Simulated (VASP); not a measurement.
# Sb2Ru (I4/mcm) in VASP: a series of runs

The runs below take Sb2Ru through single point, with PBE.

Everything below comes from runs of VASP 6.6.1. Logs are shortened: lines on timing, memory, paths and dates and some standing lists are left out, and cuts for length are marked.

### 1 The cell of the first run

It takes space group I4/mcm (No. 140, tetragonal). The conventional cell has a = 6.737 Å, b = 6.737 Å, c = 5.608 Å, α = 90.00°, β = 90.00°, γ = 90.00°. Sb (site symmetry m2m) has 4 Ru at 2.87 Å and 11 Sb at 3.18 to 3.60 Å within 3.8 Å. Within 3.7 Å of Ru (site symmetry 422) lie 2 Ru at 2.80 Å and 8 Sb at 2.87 Å.

### 2 Single point, PBE

The input, INCAR:

```
PREC = Accurate
ENCUT = 520
EDIFF = 1E-7
ISMEAR = 0
SIGMA = 0.1
LREAL = False
LASPH = True
NELM = 100
ALGO = Normal
ISIF = 2
LWAVE = False
LCHARG = False
GGA = PE
NBANDS = 33
```

The input, KPOINTS:

```
regular mesh
0
Gamma
  4 4 4
```

The input, POSCAR:

```
Sb2Ru
1.0
   -3.3685618632      3.3685618632      2.8039947930
    3.3685618632     -3.3685618632      2.8039947930
    3.3685618632      3.3685618632     -2.8039947930
Sb Ru
4 2
Direct
    0.6670000000      0.1670000000      0.8340000000
    0.1670000000      0.3330000000      0.5000000000
    0.3330000000      0.8330000000      0.1660000000
    0.8330000000      0.6670000000      0.5000000000
    0.2500000000      0.2500000000      0.0000000000
    0.7500000000      0.7500000000      0.0000000000
```

Potentials or basis: VASP PAW PBE potentials, release 64 (Sb, Ru_pv).

Started as:

```bash
$ cat potpaw_PBE.64/Sb/POTCAR potpaw_PBE.64/Ru_pv/POTCAR > POTCAR
$ mpirun -np 1 vasp_std > vasp.out
```

OUTCAR:

```text
PREC = Accurate
   ENCUT = 520
   EDIFF = 1E-7
   ISMEAR = 0
   LREAL = False
   LASPH = True
   NELM = 100
   ISIF = 2
   GGA = PE

 ion  position               nearest neighbor table
   1  0.667  0.167  0.834-   5 2.87   6 2.87   5 2.87   6 2.87   3 3.18   3 3.22   3 3.22   2 3.55
                             4 3.55   4 3.55   2 3.55   2 3.60   4 3.60   4 3.60   2 3.60
   2  0.167  0.333  0.500-   6 2.87   5 2.87   5 2.87   6 2.87   4 3.18   4 3.22   4 3.22   3 3.55
                             1 3.55   3 3.55   1 3.55   1 3.60   3 3.60   3 3.60   1 3.60
   3  0.333  0.833  0.166-   5 2.87   6 2.87   5 2.87   6 2.87   1 3.18   1 3.22   1 3.22   2 3.55
                             4 3.55   4 3.55   2 3.55   4 3.60   2 3.60   4 3.60   2 3.60
   4  0.833  0.667  0.500-   5 2.87   6 2.87   6 2.87   5 2.87   2 3.18   2 3.22   2 3.22   1 3.55
                             1 3.55   3 3.55   3 3.55   1 3.60   3 3.60   1 3.60   3 3.60
   5  0.250  0.250  0.000-   6 2.80   6 2.80   1 2.87   2 2.87   3 2.87   4 2.87   2 2.87   4 2.87
                             1 2.87   3 2.87
   6  0.750  0.750  0.000-   5 2.80   5 2.80   1 2.87   3 2.87   4 2.87   3 2.87   4 2.87   1 2.87
                             2 2.87   2 2.87

  LATTYP: Found a body centered tetragonal cell.
 ALAT       =     6.7371237264
 C/A-ratio  =     0.8324011572

  Lattice vectors:

 A1 = (  -3.3685618632,   3.3685618632,   2.8039947930)
 A2 = (   3.3685618632,  -3.3685618632,   2.8039947930)
 A3 = (   3.3685618632,   3.3685618632,  -2.8039947930)

Analysis of symmetry for initial positions (statically):
=====================================================================
 Subroutine PRICEL returns:
 Original cell was already a primitive cell.

 Routine SETGRP: Setting up the symmetry group for a
 body centered tetragonal supercell.

 Subroutine GETGRP returns: Found 16 space group operations
 (whereof  8 operations were pure point group operations)
 out of a pool of 16 trial point group operations.

The static configuration has the point symmetry C_4h.
 The point group associated with its full space group is D_4h.

Analysis of symmetry for dynamics (positions and initial velocities):
=====================================================================
 Subroutine PRICEL returns:
 Original cell was already a primitive cell.

 Routine SETGRP: Setting up the symmetry group for a
 body centered tetragonal supercell.

 Subroutine GETGRP returns: Found 16 space group operations
 (whereof  8 operations were pure point group operations)
 out of a pool of 16 trial point group operations.

The dynamic configuration has the point symmetry C_4h.
 The point group associated with its full space group is D_4h.

 Subroutine INISYM returns: Found 16 space group operations
 (whereof  8 operations are pure point group operations),
 and found     1 'primitive' translations

----------------------------------------------------------------------------------------

                                     Primitive cell

  volume of cell :     127.2701

  direct lattice vectors                    reciprocal lattice vectors
    -3.368561863  3.368561863  2.803994793     0.000000000  0.148431295  0.178317022
     3.368561863 -3.368561863  2.803994793     0.148431295  0.000000000  0.178317022
     3.368561863  3.368561863 -2.803994793     0.148431295  0.148431295  0.000000000

  length of vectors
     5.527820986  5.527820986  5.527820986     0.232010365  0.232010365  0.209913551

  position of ions in fractional coordinates (direct lattice)
     0.667000000  0.167000000  0.834000000
     0.167000000  0.333000000  0.500000000
     0.333000000  0.833000000  0.166000000
     0.833000000  0.667000000  0.500000000
     0.250000000  0.250000000  0.000000000
     0.750000000  0.750000000  0.000000000

  ion indices of the primitive-cell ions
   primitive index   ion index
                 1           1
                 2           2
                 3           3
                 4           4
                 5           5
                 6           6

----------------------------------------------------------------------------------------

 KPOINTS: regular mesh

Automatic generation of k-mesh.
 Grid dimensions read from file:
 generate k-points for:    4    4    4

 Generating k-lattice:

  Cartesian coordinates                     Fractional coordinates (reciprocal lattice)
     0.000000000  0.037107824  0.044579255     0.250000000  0.000000000  0.000000000
     0.037107824  0.000000000  0.044579255     0.000000000  0.250000000  0.000000000
     0.037107824  0.037107824  0.000000000     0.000000000  0.000000000  0.250000000

  Length of vectors
     0.058002591  0.058002591  0.052478388

  Shift w.r.t. Gamma in fractional coordinates (k-lattice)
     0.000000000  0.000000000  0.000000000

 Subroutine IBZKPT returns following result:
 ===========================================

 Found     13 irreducible k-points:

 Following reciprocal coordinates:
            Coordinates               Weight
  0.000000  0.000000  0.000000      1.000000
  0.250000  0.000000  0.000000      8.000000
  0.500000  0.000000  0.000000      4.000000
  0.250000  0.250000  0.000000      8.000000
  0.500000  0.250000 -0.000000     16.000000
 -0.250000  0.250000  0.000000      4.000000
  0.500000  0.500000  0.000000      2.000000
  0.250000  0.250000  0.250000      2.000000
 -0.250000  0.250000  0.250000      4.000000
  0.500000  0.500000  0.250000      4.000000
 -0.250000  0.500000  0.250000      8.000000
 -0.250000 -0.250000  0.250000      2.000000
  0.500000  0.500000  0.500000      1.000000
   k-points           NKPTS =     13   k-points in BZ     NKDIM =     13   number of bands    NBANDS=     33
   number of dos      NEDOS =    301   number of ions     NIONS =      6
   total plane-waves  NPLWV =  74088
   dimension x,y,z NGX =    42 NGY =   42 NGZ =   42
   dimension x,y,z NGXF=    84 NGYF=   84 NGZF=   84
   ions per type =               4   2
   NGX,Y,Z   is equivalent  to a cutoff of  12.63, 12.63, 12.63 a.u.
   NGXF,Y,Z  is equivalent  to a cutoff of  25.26, 25.26, 25.26 a.u.
 SYSTEM =  unknown system
   PREC   = accura    normal or accurate (medium, high low for compatibility)
   ISTART =      0    job   : 0-new  1-cont  2-samecut
   ICHARG =      2    charge: 1-file 2-atom 10-const
   ISPIN  =      1    spin polarized calculation?
   LNONCOLLINEAR =      F non collinear calculations
   LSORBIT =      F    spin-orbit coupling
   LASPH  =      T    aspherical Exc in radial PAW
   ENCUT  =  520.0 eV  38.22 Ry    6.18 a.u.  10.28 10.28 10.28*2*pi/ulx,y,z
   NELM   =    100;   NELMIN=  2; NELMDL= -5     # of ELM steps
   EDIFF  = 0.1E-06   stopping-criterion for ELM
   LREAL  =      F    real-space projection
   EDIFFG = 0.1E-05   stopping-criterion for IOM
   NSW    =      0    number of steps for IOM
   IBRION =     -1    ionic relax: 0-MD 1-quasi-New 2-CG
   NFREE  =      0    steps in history (QN), initial steepest desc. (CG)
   ISIF   =      2    stress and relaxation
   ISYM   =      2    0-nonsym 1-usesym 2-fastsym
   POTIM  = 0.5000    time-step for ionic-motion
   TEBEG  =    0.0;   TEEND  =   0.0 temperature during run
   PSTRESS=    0.0 pullay stress
   NELECT =      48.0000    total number of electrons
   NUPDOWN=      -1.0000    fix difference up-down
   EMIN   =  10.00;   EMAX   =-10.00  energy-range for DOS
   EFERMI =   0.00;   METHOD = LEGACY
   ISMEAR =     0;   SIGMA  =   0.10  broadening in eV -4-tet -1-fermi 0-gaus
   EFERMI_NEDOS =   21; number of points for ismear=-14 and -15
   IALGO  =     38    algorithm
   IMIX   =      4    mixing-type and parameters
     AMIX     =   0.40;   BMIX     =  1.00
     AMIX_MAG =   1.60;   BMIX_MAG =  1.00
  volume/ion in A,a.u.               =      21.21       143.14
  Fermi-wavevector in a.u.,A,eV,Ry     =   1.182805  2.235177 19.034928  1.399028
  Thomas-Fermi vector in A             =   2.319052
   LORBIT       =      0    0 simple, 1 ext, 2 COOP (PROOUT), +10 PAW based schemes
   GGA     = PE    functional components
   LHFCALC =     F    Hartree Fock is set to
   AEXX    =    0.0000 exact exchange contribution
   IVDW    =     0    specifies the selected vdW correction
   LEPSILON=     F    determine dielectric tensor
   LRPA    =     F    only Hartree local field effects (RPA)
 non-spin polarized calculation
 Gauss-broadening in eV      SIGMA  =   0.10
  energy-cutoff  :      520.00
  volume of cell :      127.27
 maximum number of plane-waves:      3444
 NGX is ok and might be reduce to    42
   NGX = 21   NGY = 21   NGZ = 21

 number of electron      48.0000007 magnetization

 Free energy of the ion-electron system (eV)
  ---------------------------------------------------
  ext. energy  EPLUGINS =         0.00000000
  ---------------------------------------------------
  free energy    TOTEN  =       -34.62969008 eV

  energy without entropy =      -34.61924257  energy(sigma->0) =      -34.62446632

 E-fermi :  10.1587     XC(G=0): -11.3093

 val. band max:       10.1107649233   @ k =  -0.2500   0.2500   0.2500
 cond. band min:      10.1930154411   @ k =   0.2500   0.2500   0.2500
 fundamental gap:      0.0822505178
 Fermi energy:        10.1587273830

 k-point     1 :       0.0000    0.0000    0.0000
  band No.  band energies     occupation
      1     -32.1892      2.00000
      2     -32.1592      2.00000
      3     -32.1592      2.00000
      4     -32.1198      2.00000
      5     -32.1198      2.00000
      6     -31.8173      2.00000
[... 25 lines left out ...]
     32      14.6123      0.00000
     33      14.7175      0.00000

 k-point     2 :       0.2500    0.0000    0.0000
  band No.  band energies     occupation
      1     -32.1535      2.00000
      2     -32.1535      2.00000
      3     -32.1357      2.00000
      4     -32.1256      2.00000
      5     -32.1256      2.00000
      6     -31.8728      2.00000
[... 25 lines left out ...]
     32      14.0978      0.00000
     33      15.1066      0.00000
[... 358 lines left out ...]
     32      14.2837      0.00000
     33      15.4489      0.00000

 k-point    13 :       0.5000    0.5000    0.5000
  band No.  band energies     occupation
      1     -32.1892      2.00000
      2     -32.1605      2.00000
      3     -32.1605      2.00000
      4     -32.1184      2.00000
      5     -32.1184      2.00000
      6     -31.8168      2.00000
[... 25 lines left out ...]
     32      14.0556      0.00000
     33      15.6936      0.00000

------------------------ aborting loop because EDIFF is reached ----------------------------------------

  FORCE on cell =-STRESS in cart. coord.  units (eV):
  Direction    XX          YY          ZZ          XY          YZ          ZX
  --------------------------------------------------------------------------------------
  -------------------------------------------------------------------------------------
  Total       -6.0319530     -6.0319530      6.1028586      0.0000000     -0.0000000      0.0000000
  in kB      -75.9350493    -75.9350493     76.8276666      0.0000000     -0.0000000      0.0000000
  external PRESSURE =     -25.0141440 kB  Pullay stress =       0.0000000 kB

 VOLUME and BASIS-vectors are now :
 -----------------------------------------------------------------------------
  energy-cutoff  :      520.00
  volume of cell :      127.27
      direct lattice vectors                 reciprocal lattice vectors
    -3.368561863  3.368561863  2.803994793     0.000000000  0.148431295  0.178317022
     3.368561863 -3.368561863  2.803994793     0.148431295  0.000000000  0.178317022
     3.368561863  3.368561863 -2.803994793     0.148431295  0.148431295  0.000000000

 POSITION                                       TOTAL-FORCE (eV/Angst)
 -----------------------------------------------------------------------------------
      1.12510      4.49366      0.00000        -0.158198     -0.158198      0.000000
      2.24346      1.12510      0.00000         0.158198     -0.158198      0.000000
      2.24346     -1.12510      2.80399         0.158198      0.158198     -0.000000
      1.12510      2.24346      2.80399        -0.158198      0.158198      0.000000
      0.00000      0.00000      1.40200         0.000000     -0.000000     -0.000000
      0.00000      0.00000      4.20599         0.000000     -0.000000     -0.000000
 -----------------------------------------------------------------------------------
    total drift:                               -0.000000      0.000000     -0.000000

  FREE ENERGIE OF THE ION-ELECTRON SYSTEM (eV)
  ---------------------------------------------------
  free  energy   TOTEN  =       -34.6296900761 eV

  energy  without entropy=      -34.6192425702  energy(sigma->0) =      -34.62446632
```

Wall time 56 s (1 thread of AMD EPYC 7R13 (Zen 3), shared host); peak memory 0.23 GiB.

What came out:

```
Free energy            : -34.6297 eV
Pressure               : -2.5 GPa
Largest force          : 0.224 eV/Å
Band gap on the k mesh : zero (bands 24 and 25 overlap by 1.49 eV)
```

Forces in eV/Å, atoms in the order of the input:
```
Sb  -0.158 -0.158  0.000
Sb   0.158 -0.158  0.000
Sb   0.158  0.158  0.000
Sb  -0.158  0.158  0.000
Ru   0.000  0.000  0.000
Ru   0.000  0.000  0.000
```

Caveat: the k points lie up to 0.36 Å⁻¹ apart, too coarse for converged energies and pressures of a metal; spin-orbit coupling is left out, which moves the levels of the heavy elements.

### 3 Single point, PBE

This run uses another cell than the first one, of 20.55 Å³/atom.

The input, INCAR:

```
SYSTEM = Sb2Ru
ALGO = Normal
EDIFF = 1E-7
ENCUT = 520
GGA = PE
ISIF = 2
ISMEAR = 0
LASPH = .TRUE.
LCHARG = .FALSE.
LREAL = .FALSE.
LWAVE = .FALSE.
NBANDS = 33
NELM = 100
PREC = Accurate
SIGMA = 0.1
```

The input, KPOINTS:

```
k-points
0
G
  10 10 10
  0 0 0
```

The input, POSCAR:

```
Sb2Ru
1.0
   -3.2103137242      3.2103137242      2.9909515727
    3.2103137242     -3.2103137242      2.9909515727
    3.2103137242      3.2103137242     -2.9909515727
Sb Ru
4 2
Direct
    0.6641269739      0.1641269739      0.8282539479
    0.1641269739      0.3358730261      0.5000000000
    0.3358730261      0.8358730261      0.1717460521
    0.8358730261      0.6641269739      0.5000000000
    0.2500000000      0.2500000000      0.0000000000
    0.7500000000      0.7500000000      0.0000000000
```

Potentials or basis: VASP PAW PBE potentials, release 64 (Sb, Ru_pv).

Started as:

```bash
$ cat potpaw_PBE.64/Sb/POTCAR potpaw_PBE.64/Ru_pv/POTCAR > POTCAR
$ mpirun -np 1 vasp_std > vasp.out
```

Wall time 5.2 min (1 thread of AMD EPYC 7R13 (Zen 3), shared host); peak memory 0.44 GiB.

The run converged. Its results:

```yaml
Free_energy: -35.1271 eV
Pressure: -0.2 GPa
Largest_force: 0.009 eV/Å
Band_gap_on_the_k_mesh: zero (bands 24 and 25 overlap by 1.43 eV)
```

Forces on the atoms (eV/Å):
```
Sb   0.006  0.006  0.000
Sb  -0.006  0.006  0.000
Sb  -0.006 -0.006  0.000
Sb   0.006 -0.006  0.000
Ru   0.000  0.000  0.000
Ru   0.000  0.000  0.000
```

Levels at points of the mesh, in eV from the Fermi level:
```
           k point  band 22  band 23  band 24  band 25  band 26  band 27
(0.00, 0.00, 0.00)    -1.27    -0.89    -0.89    -0.02    -0.02     0.65
(0.50, 0.00, 0.00)    -1.14    -0.56    -0.56     0.47     0.47     1.37
(0.50, 0.50, 0.00)    -1.42    -0.88    -0.47     0.60     0.99     1.39
(0.50, 0.50, 0.50)    -1.17    -0.57     0.83     1.40     1.40     1.49
```

Caveat: spin-orbit coupling is left out, which moves the levels of the heavy elements.

The gap in the log of VASP goes by the Fermi energy; the results here count the filled bands.